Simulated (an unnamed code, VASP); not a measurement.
# SbPt14 (Pt(110)-(1x3)-Sb surface alloy): VASP beside the unnamed code, part 2 of 2

Aim: how closely do two programs agree when they are given the same cell, functional and k mesh? Of the first pair: The structure shown is the start of the unnamed-code relaxation below; VASP solves that cell, so the two are compared at the walk's first step.

VASP 6.6.1 and the unnamed code.

So far: The structure; the unnamed code: relaxation, PBE with D3(BJ).

### Step 3. VASP: single point, PBE with D3(BJ), start cell, pair 1

Level of this step: PBE with D3(BJ); plane waves and PAW (Pt, Sb) (VASP).

The same cell, functional, mesh and smearing now go to VASP, with its own data sets.

Lines of VASP's logs that name or quote its potential files are left out.

INCAR

```
SYSTEM = SbPt14
PREC = Accurate
ENCUT = 400
EDIFF = 1E-06
NELM = 120
ISMEAR = -1
SIGMA = 0.1
LREAL = .FALSE.
ALGO = Normal
GGA = PE
IVDW = 12
NBANDS = 89
LASPH = .TRUE.
LORBIT = 11
LWAVE = .FALSE.
LCHARG = .FALSE.
ISIF = 2
LDIPOL = .TRUE.
IDIPOL = 3
DIPOL = 0.5 0.5 0.493
LVHAR = .TRUE.
GGA_COMPAT = .FALSE.
NELMDL = -8
KPAR = 4
```

POSCAR

```
SbPt14
1.0
   11.7600000000      0.0000000000      0.0000000000
    0.0000000000      2.7718585823      0.0000000000
    0.0000000000      0.0000000000     22.8917171645
Pt Sb
14 1
Direct
    0.0000000000      0.0000000000      0.3713133418
    0.3333333333      0.0000000000      0.3713133418
    0.6666666667      0.0000000000      0.3713133418
    0.1666666667      0.5000000000      0.4318561569
    0.5000000000      0.5000000000      0.4318561569
    0.8333333333      0.5000000000      0.4318561569
    0.0000000000      0.0000000000      0.4923990157
    0.3333333333      0.0000000000      0.4923990157
    0.6666666667      0.0000000000      0.4923990157
    0.1666666667      0.5000000000      0.5529418308
    0.5000000000      0.5000000000      0.5529418308
    0.8333333333      0.5000000000      0.5529418308
    0.0000000000      0.0000000000      0.6134846460
    0.3333333333      0.0000000000      0.6134846460
    0.6666666667      0.0000000000      0.6286866510
```

KPOINTS

```
Automatic mesh
0
Gamma
3 10 1
0 0 0
```

Potentials, in the order of the species: Pt and Sb (PBE family, release 64).

Started as:

```sh
$ mpirun -np 4 vasp_std
```

Numbers of over 12 decimals in the logs are rounded to 6 here.

Log:

```text
[banner, memory and clock lines left out]
running    4 mpi-ranks, on    1 nodes
 distrk:  each k-point on    1 cores,    4 groups
 distr:  one band on    1 cores,    1 groups

 POSCAR found type information on POSCAR PtSb
 POSCAR found :  2 types and      15 ions
 LDA part: xc-table for (Slater+PW92), standard interpolation
 POSCAR, INCAR and KPOINTS ok, starting setup
 FFT: planning ... GRIDC
 FFT: planning ... GRID_SOFT
 FFT: planning ... GRID
 WAVECAR not read
 entering main loop
       N       E                     dE             d eps       ncg     rms          rms(c)
DAV:   1     0.921616731833E+03    0.92162E+03   -0.52173E+04  2152   0.109E+03
DAV:   2    -0.780279279503E+01   -0.92942E+03   -0.85718E+03  2680   0.246E+02
DAV:   3    -0.847254828265E+02   -0.76923E+02   -0.69949E+02  2620   0.677E+01
DAV:   4    -0.881536206454E+02   -0.34281E+01   -0.31784E+01  2816   0.129E+01
DAV:   5    -0.882892213945E+02   -0.13560E+00   -0.12781E+00  2744   0.234E+00
DAV:   6    -0.882928429111E+02   -0.36215E-02   -0.36116E-02  2816   0.416E-01
DAV:   7    -0.882929688321E+02   -0.12592E-03   -0.12590E-03  2848   0.746E-02
DAV:   8    -0.882929736574E+02   -0.48253E-05   -0.48250E-05  2608   0.133E-02    0.389E+01
DAV:   9    -0.867607420010E+02    0.15322E+01   -0.21700E+01  2430   0.216E+01    0.315E+01
DAV:  10    -0.103941958578E+03   -0.17181E+02   -0.74734E+01  2625   0.497E+01    0.335E+01
DAV:  11    -0.108010656594E+03   -0.40687E+01   -0.73595E+01  2857   0.591E+01    0.358E+01
DAV:  12    -0.877587420920E+02    0.20252E+02   -0.48647E+01  2746   0.369E+01    0.184E+01
DAV:  13    -0.851753011836E+02    0.25834E+01   -0.19970E+01  2365   0.209E+01    0.130E+01
DAV:  14    -0.836705689481E+02    0.15047E+01   -0.75041E+00  2429   0.157E+01    0.903E+00
[...]
DAV:  33    -0.831913584648E+02   -0.12419E-04   -0.17353E-06  1456   0.625E-03    0.665E-03
DAV:  34    -0.831913727767E+02   -0.14312E-04   -0.86827E-07  1457   0.231E-03    0.701E-03
DAV:  35    -0.831913799484E+02   -0.71717E-05   -0.69638E-07  1420   0.354E-03    0.263E-03
DAV:  36    -0.831913884167E+02   -0.84683E-05   -0.87776E-07  1400   0.357E-03    0.279E-03
DAV:  37    -0.831913923994E+02   -0.39827E-05   -0.24836E-07  1378   0.138E-03    0.206E-03
DAV:  38    -0.831913936830E+02   -0.12835E-05   -0.69266E-08  1272   0.876E-04    0.116E-03
DAV:  39    -0.831913968735E+02   -0.31905E-05   -0.11919E-07  1284   0.534E-04    0.151E-03
DAV:  40    -0.831913976666E+02   -0.79316E-06   -0.43407E-08  1238   0.701E-04
   1 F= -.90928586E+02 E0= -.90506760E+02  d E =-.843651E+00
```

OUTCAR, selected parts (step 3):

```text
ion  position               nearest neighbor table
   1  0.000  0.000  0.371-   4 2.77   6 2.77   4 2.77   6 2.77   7 2.77
   2  0.333  0.000  0.371-   4 2.77   4 2.77   5 2.77   5 2.77   8 2.77
   3  0.667  0.000  0.371-   6 2.77   6 2.77   5 2.77   5 2.77   9 2.77
   4  0.167  0.500  0.432-   2 2.77   2 2.77   1 2.77   1 2.77   8 2.77   8 2.77   7 2.77   7 2.77
                            10 2.77
   5  0.500  0.500  0.432-   2 2.77   3 2.77   2 2.77   3 2.77   8 2.77   9 2.77   8 2.77   9 2.77
                            11 2.77
   6  0.833  0.500  0.432-   3 2.77   3 2.77   1 2.77   1 2.77   9 2.77   9 2.77   7 2.77   7 2.77
                            12 2.77
   7  0.000  0.000  0.492-  13 2.77  12 2.77  10 2.77  10 2.77  12 2.77   4 2.77   6 2.77   6 2.77
                             4 2.77   1 2.77
   8  0.333  0.000  0.492-  14 2.77  10 2.77  10 2.77  11 2.77  11 2.77   4 2.77   4 2.77   5 2.77
                             5 2.77   2 2.77
   9  0.667  0.000  0.492-  12 2.77  12 2.77  11 2.77  11 2.77   6 2.77   6 2.77   5 2.77   5 2.77
                             3 2.77  15 3.12
  10  0.167  0.500  0.553-   8 2.77   8 2.77   7 2.77   7 2.77  14 2.77  14 2.77  13 2.77  13 2.77
                             4 2.77
  11  0.500  0.500  0.553-   8 2.77   9 2.77   8 2.77   9 2.77  14 2.77  14 2.77   5 2.77  15 2.96
                            15 2.96
  12  0.833  0.500  0.553-   9 2.77   9 2.77   7 2.77   7 2.77  13 2.77  13 2.77   6 2.77  15 2.96
                            15 2.96
  13  0.000  0.000  0.613-   7 2.77  10 2.77  12 2.77  10 2.77  12 2.77
  14  0.333  0.000  0.613-   8 2.77  10 2.77  10 2.77  11 2.77  11 2.77
  15  0.667  0.000  0.629-  12 2.96  12 2.96  11 2.96  11 2.96   9 3.12

  LATTYP: Found a simple orthorhombic cell.
 ALAT       =     2.7718585823
 B/A-ratio  =     4.2426406870
 C/A-ratio  =     8.2586165509

 Subroutine GETGRP returns: Found  4 space group operations
 (whereof  2 operations were pure point group operations)

The static configuration has the point symmetry C_1h.
 The point group associated with its full space group is C_2v.

 Found     12 irreducible k-points:

   k-points           NKPTS =     12   k-points in BZ     NKDIM =     12   number of bands    NBANDS=     89

   dimension x,y,z NGX =    80 NGY =   18 NGZ =  150
   dimension x,y,z NGXF=   160 NGYF=   36 NGZF=  300

   ENCUT  =  400.0 eV  29.40 Ry    5.42 a.u.  19.18  4.52 37.33*2*pi/ulx,y,z

   NELECT =     145.0000    total number of electrons

 k-points in reciprocal lattice and weights: Automatic mesh
   0.00000000  0.00000000  0.00000000       0.033
   0.33333333  0.00000000  0.00000000       0.067
   0.00000000  0.10000000  0.00000000       0.067
   0.33333333  0.10000000  0.00000000       0.133
   0.00000000  0.20000000  0.00000000       0.067
   0.33333333  0.20000000  0.00000000       0.133
   0.00000000  0.30000000  0.00000000       0.067
   0.33333333  0.30000000  0.00000000       0.133
   0.00000000  0.40000000  0.00000000       0.067
   0.33333333  0.40000000  0.00000000       0.133
   0.00000000  0.50000000  0.00000000       0.033
   0.33333333  0.50000000  0.00000000       0.067

 dipolmoment           0.000000      0.000000     -0.113092 electrons x Angstroem

 average (electrostatic) potential at core
       1 -73.3004       2 -73.3004       3 -73.2223       4 -73.9995       5 -74.0503
       6 -74.0503       7 -74.1989       8 -74.1989       9 -74.1772      10 -74.0293
      11 -74.0042      12 -74.0042      13 -73.2887      14 -73.2887      15 -93.3614

 E-fermi :   0.0174

 k-point     1 :       0.0000    0.0000    0.0000
  band No.  band energies     occupation
    ...
     74      -0.0875      1.48117
     75      -0.0851      1.47197
     76      -0.0770      1.44014
     77       0.0839      0.67962
     78       0.0907      0.64941
     79       0.1544      0.40551
     80       0.1762      0.33943
     81       0.2613      0.16053
     82       0.4189      0.03547
     83       1.2744      0.00001
    ...

 k-point     2 :       0.3333    0.0000    0.0000
  band No.  band energies     occupation
    ...
     73      -0.1331      1.63685
     74      -0.0893      1.48826
     75      -0.0208      1.18913
     76      -0.0070      1.12165
     77       0.1104      0.56618
     78       0.1663      0.36814
     79       0.1922      0.29660
     80       0.2277      0.21767
     81       0.3416      0.07528
     82       0.4947      0.01677
    ...

 k-point     3 :       0.0000    0.1000    0.0000
  band No.  band energies     occupation
    ...
     74      -0.1166      1.58519
     75      -0.0522      1.33486
     76       0.0029      1.07242
     77       0.0571      0.80426
     78       0.0903      0.65082
     79       0.3263      0.08719
     80       0.3915      0.04639
     81       0.4648      0.02256
     82       1.0788      0.00005
     83       1.7792      0.00000
    ...

 Edisp (eV)   -7.73719

  Total     -12.66096   -11.62057    -2.71980     0.00000     0.00000     0.00000
  in kB     -27.18445   -24.95062    -5.83970     0.00000     0.00000     0.00000
  external pressure =      -19.32 kB  Pullay stress =        0.00 kB

  energy-cutoff  :      400.00
  volume of cell :      746.20
      direct lattice vectors                 reciprocal lattice vectors
    11.760000000  0.000000000  0.000000000     0.085034014  0.000000000  0.000000000
     0.000000000  2.771858582  0.000000000     0.000000000  0.360768766  0.000000000
     0.000000000  0.000000000 22.891717165     0.000000000  0.000000000  0.043683923

 POSITION                                       TOTAL-FORCE (eV/Angst)
 -----------------------------------------------------------------------------------
      0.00000      0.00000      8.50000         0.003734      0.000000      0.685048
      3.92000      0.00000      8.50000        -0.003734      0.000000      0.685048
      7.84000      0.00000      8.50000         0.000000      0.000000      0.422928
      1.96000      1.38593      9.88593         0.000000      0.000000     -1.225136
      5.88000      1.38593      9.88593         0.052236      0.000000     -1.119576
      9.80000      1.38593      9.88593        -0.052236      0.000000     -1.119576
      0.00000      0.00000     11.27186         0.119995      0.000000     -0.118075
      3.92000      0.00000     11.27186        -0.119995      0.000000     -0.118075
      7.84000      0.00000     11.27186         0.000000      0.000000      0.474159
      1.96000      1.38593     12.65779         0.000000      0.000000      1.107768
      5.88000      1.38593     12.65779         0.655501      0.000000      1.537006
      9.80000      1.38593     12.65779        -0.655501      0.000000      1.537006
      0.00000      0.00000     14.04372         0.037318      0.000000     -0.672365
      3.92000      0.00000     14.04372        -0.037318      0.000000     -0.672365
      7.84000      0.00000     14.39172         0.000000      0.000000     -1.403796
 -----------------------------------------------------------------------------------
    total drift:                               -0.000017      0.000000     -0.000444

  FREE ENERGIE OF THE ION-ELECTRON SYSTEM (eV)
  ---------------------------------------------------
  free  energy   TOTEN  =       -90.9285855250 eV

  energy  without entropy=      -90.0849345960  energy(sigma->0) =      -90.50676006

 vacuum level on the upper side and lower side of the slab         4.713         5.341

 total charge
# of ion       s       p       d       tot
------------------------------------------
    1        0.609   0.355   8.064   9.028
    2        0.609   0.355   8.064   9.028
    3        0.608   0.354   8.070   9.032
    4        0.629   0.568   8.015   9.212
    5        0.633   0.571   8.005   9.209
    6        0.633   0.571   8.005   9.209
    7        0.635   0.604   8.029   9.268
    8        0.635   0.604   8.029   9.268
    9        0.632   0.599   8.033   9.264
   10        0.633   0.569   8.010   9.212
   11        0.627   0.559   8.060   9.247
   12        0.627   0.559   8.060   9.247
   13        0.612   0.361   8.074   9.046
   14        0.612   0.361   8.074   9.046
   15        1.217   1.080   0.058   2.355
--------------------------------------------------
tot          9.951   8.069 112.649 130.670

[... 3 further parts left out ...]
```

This run has no spin polarisation. Its electron count is odd, so without a moment it is a metal by construction.

### Step 4. Comparison

Known differences besides the potentials themselves: the data sets hold 267 valence electrons in the unnamed code (on its default PAW (the set named soft_2) files) and 145 in VASP; the cutoff is 420 eV in the unnamed code and 400 eV in VASP. Total energies have different zeros and are not compared.

Forces on 10 of the 15 atoms, those with the largest forces and the largest differences (eV/Å; atoms numbered as in POSCAR):

| atom | unnamed code x, y, z | VASP x, y, z |
| --- | --- | --- |
| Pt1 | 0.004, 0.000, 0.661 | 0.004, 0.000, 0.685 |
| Pt2 | -0.004, 0.000, 0.661 | -0.004, 0.000, 0.685 |
| Pt3 | 0.000, 0.000, 0.400 | 0.000, 0.000, 0.423 |
| Pt4 | 0.000, 0.000, -1.240 | 0.000, 0.000, -1.225 |
| Pt5 | 0.053, 0.000, -1.134 | 0.052, 0.000, -1.120 |
| Pt6 | -0.053, 0.000, -1.134 | -0.052, 0.000, -1.120 |
| Pt10 | 0.000, 0.000, 1.123 | 0.000, 0.000, 1.108 |
| Pt11 | 0.655, 0.000, 1.549 | 0.656, 0.000, 1.537 |
| Pt12 | -0.655, 0.000, 1.549 | -0.656, 0.000, 1.537 |
| Sb15 | 0.000, 0.000, -1.384 | 0.000, 0.000, -1.404 |

The forces differ by 9.7 meV/Å r.m.s., which is 1.7 % of the r.m.s. force of 0.579 eV/Å (both taken over all components). Where the cell holds vacuum, a pressure given here is an average over it and none of the material.

### Step 5. The unnamed code: relaxation, PBE with D3(BJ)

This run makes the geometry at which the two programs are then compared.

The structure compared here is the end of the unnamed-code relaxation.

This is the run of step 2 again, met here at its other cell.

### Step 6. VASP: single point, PBE with D3(BJ), relaxed atoms in a fixed cell, pair 2

The same cell, functional, mesh and smearing now go to VASP, with its own data sets.

Edit INCAR of step 3 so:

```diff
@@ -19,3 +19,3 @@
 IDIPOL = 3
-DIPOL = 0.5 0.5 0.493
+DIPOL = 0.5 0.5 0.494
 LVHAR = .TRUE.
```

POSCAR

```
SbPt14
1.0
   11.7600000000      0.0000000000      0.0000000000
    0.0000000000      2.7718585823      0.0000000000
    0.0000000000      0.0000000000     22.8917171645
Pt Sb
14 1
Direct
    0.0000000017      0.0000000000      0.3713133418
    0.3333333317      0.0000000000      0.3713133418
    0.6666666667      0.0000000000      0.3713133418
    0.1666666667      0.5000000000      0.4318561696
    0.5000000017      0.5000000000      0.4318561696
    0.8333333317      0.5000000000      0.4318561696
    0.9982642980      0.0000000000      0.4919512235
    0.3350690354      0.0000000000      0.4919512235
    0.6666666667      0.0000000000      0.4941661920
    0.1666666667      0.5000000000      0.5575542028
    0.5097161674      0.5000000000      0.5617050003
    0.8236171660      0.5000000000      0.5617050003
    0.9975203614      0.0000000000      0.6088838456
    0.3358129720      0.0000000000      0.6088838456
    0.6666666667      0.0000000000      0.6263945343
```

KPOINTS is that of step 3.

Started as:

```sh
$ mpirun -np 4 vasp_std
```

Log:

```text
[... set-up lines as in an earlier step ...]
 entering main loop
       N       E                     dE             d eps       ncg     rms          rms(c)
DAV:   1     0.925641535394E+03    0.92564E+03   -0.52206E+04  2152   0.109E+03
DAV:   2    -0.756071399954E+01   -0.93320E+03   -0.86372E+03  2688   0.246E+02
DAV:   3    -0.850535236410E+02   -0.77493E+02   -0.70446E+02  2605   0.676E+01
DAV:   4    -0.886690491574E+02   -0.36155E+01   -0.33521E+01  2864   0.130E+01
[...]
DAV:  38    -0.837706293952E+02   -0.32944E-05   -0.26744E-07  1342   0.173E-03    0.674E-04
DAV:  39    -0.837706316362E+02   -0.22409E-05   -0.88824E-08  1298   0.773E-04    0.703E-04
DAV:  40    -0.837706324132E+02   -0.77703E-06   -0.30983E-08  1241   0.537E-04
   1 F= -.91492064E+02 E0= -.91091940E+02  d E =-.800249E+00
```

Hardware: 4 MPI ranks of Intel Xeon 6975P-C (Granite Rapids), shared host.

Parts of OUTCAR (step 6):

```text
 Edisp (eV)   -7.72143

  Total      -8.75567   -10.12322    -3.76691     0.00000     0.00000     0.00000
  in kB     -18.79937   -21.73565    -8.08797     0.00000     0.00000     0.00000
  external pressure =      -16.21 kB  Pullay stress =        0.00 kB

 POSITION                                       TOTAL-FORCE (eV/Angst)
 -----------------------------------------------------------------------------------
      0.00000      0.00000      8.50000         0.045045      0.000000      0.852085
      3.92000      0.00000      8.50000        -0.045045      0.000000      0.852085
      7.84000      0.00000      8.50000         0.000000      0.000000      0.580343
      1.96000      1.38593      9.88593         0.000000      0.000000     -0.968487
      5.88000      1.38593      9.88593         0.331660      0.000000     -0.607764
      9.80000      1.38593      9.88593        -0.331660      0.000000     -0.607764
     11.73959      0.00000     11.26161         0.011169      0.000000     -0.006452
      3.94041      0.00000     11.26161        -0.011169      0.000000     -0.006452
      7.84000      0.00000     11.31231         0.000000      0.000000     -0.001932
      1.96000      1.38593     12.76337         0.000000      0.000000     -0.008928
      5.99426      1.38593     12.85839         0.003838      0.000000      0.000343
      9.68574      1.38593     12.85839        -0.003838      0.000000      0.000343
     11.73084      0.00000     13.93840         0.001932      0.000000     -0.028942
      3.94916      0.00000     13.93840        -0.001932      0.000000     -0.028942
      7.84000      0.00000     14.33925         0.000000      0.000000     -0.019536
 -----------------------------------------------------------------------------------
    total drift:                                0.000078     -0.000000      0.000171

  FREE ENERGIE OF THE ION-ELECTRON SYSTEM (eV)
  ---------------------------------------------------
  free  energy   TOTEN  =       -91.4920644871 eV

  energy  without entropy=      -90.6918157548  energy(sigma->0) =      -91.09194012

[... 2 parts as in an earlier step ...]

[... 1 further part left out ...]
[key lines of the parts left out:]
E-fermi :   0.0398
```

### Step 7. Comparison

What differs besides the data sets and the points named for the pairs above, as far as they apply: the data sets hold 267 valence electrons in the unnamed code (on its default PAW (the set named soft_2) files) and 145 in VASP. Total energies have different zeros and are not compared.

Compared:

```
                                   quantity  unnamed  VASP  difference
 work function, lower of the two faces (eV)    4.69  4.69        0.00
work function, higher of the two faces (eV)    5.26  5.26        0.00
```

Forces on 8 of the 15 atoms, those with the largest forces and the largest differences (eV/Å; atoms numbered as in POSCAR):

```
atom        unnamed x, y, z           VASP x, y, z
 Pt1    0.046, 0.000, 0.829    0.045, 0.000, 0.852
 Pt2   -0.046, 0.000, 0.829   -0.045, 0.000, 0.852
 Pt3    0.000, 0.000, 0.560    0.000, 0.000, 0.580
 Pt4   0.000, 0.000, -0.979   0.000, 0.000, -0.968
 Pt5   0.336, 0.000, -0.617   0.332, 0.000, -0.608
 Pt6  -0.336, 0.000, -0.617  -0.332, 0.000, -0.608
Pt13    0.002, 0.000, 0.002   0.002, 0.000, -0.029
Pt14   -0.002, 0.000, 0.002  -0.002, 0.000, -0.029
```

The forces differ by 9.7 meV/Å r.m.s., which is 3.4 % of the r.m.s. force of 0.286 eV/Å (both taken over all components). Where the cell holds vacuum, a pressure given here is an average over it and none of the material.

### Step 8. Outcome

```yaml
r_m_s_force_difference_single_point_pbe_with_d3_bj_start_cell_pair_1: 1.7 % of the r.m.s. force
r_m_s_force_difference_single_point_pbe_with_d3_bj_relaxed_atoms_in_a_fixed_cell_pair_2: 3.4 % of the r.m.s. force
```

What this shows: The r.m.s. force difference is 3.4 % of the r.m.s. force (single point, PBE with D3(BJ), relaxed atoms in a fixed cell, pair 2), beyond the 3 % picked in this series as the mark of a large difference. The data sets hold unlike numbers of valence electrons (267 in the unnamed code and 145 in VASP), so part of the differences may come from the potentials. Such differences can come from data sets, numerical settings and the points named under the comparisons, not from the functional's error against experiment.

[Lines on the potential files, build, host, timing and source positions are cut from VASP's logs without a mark.]

[Logs are printed without paths, hosts, clocks, repeated set-up lines and the standing remarks that a program may print on its own settings, such as how far it seeks lower states.]

[Hosts, paths, dates, database ids (printed as entryN), source tags and the programs' standing remarks are cut or masked in the printed files.]

[VASP runs that did not converge can be left out without a line of their own.]
